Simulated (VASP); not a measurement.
# Ta2S2N: density of states with PBE+D3(BJ)

Ta2S2N, a slab with vacuum:

```
Ta N S
1.0
     3.28335    0.00000    0.00000
    -1.64168    2.84347    0.00000
     0.00000    0.00000   36.37143
Ta N S
2 1 2
Direct
  0.33333 0.66667 0.49871
  0.66667 0.33333 0.43609
  0.00000 0.00000 0.46740
  0.66667 0.33333 0.54244
  0.33333 0.66667 0.39236
```

The cell was built by a generator and needn't be a form met in nature.

```
Program                 : VASP 6.6.1
Task                    : density of states
Functional              : PBE
Dispersion              : D3(BJ)
Potentials or basis     : VASP PAW PBE potentials, release 64 (Ta_pv, N, S)
Cutoff                  : 520 eV
k mesh                  : 12 × 12 × 1
Occupations             : gaussian, width 0.1 eV
Spin                    : no spin polarisation
Dipole correction       : yes
k mesh for the DOS      : 18 × 18 × 1
Occupations for the DOS : tetrahedron
Further INCAR settings  : ALGO = Fast; EDIFF = 1e-06; NBANDS = 28
```

* Valence electrons inside the program's atomic spheres: Ta 8.89; N 3.73; S 3.75
* Dispersion energy per atom: -0.345 eV

Levels at points of the mesh, in eV from the Fermi level:
```csv
k point,band 15,band 16,band 17,band 18,band 19,band 20,band 21,band 22,band 23,band 24
"(0.00, 0.00, 0.00)",-2.67,-2.67,-1.40,-1.40,-1.13,-1.13,-0.39,0.66,1.41,1.41
"(0.50, 0.00, 0.00)",-4.68,-3.26,-2.94,-2.64,-2.42,0.92,1.63,1.74,2.68,3.12
```

States per cell in windows of 1 eV (zero at the Fermi level; states under -8 eV left out):
```
from (eV)  total  Ta1_d  Ta2_d  N3_p  S4_p  S5_p  Ta1_p
     -8.0   1.94   0.16   0.16  0.56  0.03  0.03   0.03
     -7.0   3.47   0.37   0.37  1.26  0.05  0.05   0.07
     -6.0   2.82   0.25   0.25  0.12  0.40  0.40   0.05
     -5.0   2.54   0.27   0.27  0.07  0.37  0.37   0.03
     -4.0   4.16   0.32   0.32  0.14  0.75  0.75   0.05
     -3.0   3.04   0.34   0.34  0.10  0.53  0.53   0.03
     -2.0   1.48   0.29   0.29  0.06  0.16  0.16   0.01
     -1.0   1.14   0.27   0.27  0.05  0.10  0.10   0.00
      0.0   1.61   0.44   0.44  0.12  0.07  0.07   0.00
      1.0   3.58   1.13   1.13  0.27  0.08  0.08   0.00
      2.0   4.19   1.34   1.34  0.12  0.18  0.18   0.01
      3.0   3.31   0.92   0.92  0.06  0.11  0.11   0.02
      4.0   2.48   0.52   0.52  0.10  0.06  0.06   0.03
      5.0   2.16   0.38   0.38  0.11  0.06  0.06   0.03
      6.0   0.00   0.00   0.00  0.00  0.00  0.00   0.00
```

It took 5.3 min on 1 thread of Intel(R) Xeon(R) 6975P-C (Granite Rapids), on a shared host, peak memory 0.59 GiB.

 Spin-orbit coupling is left out, which matters for the levels of Ta.
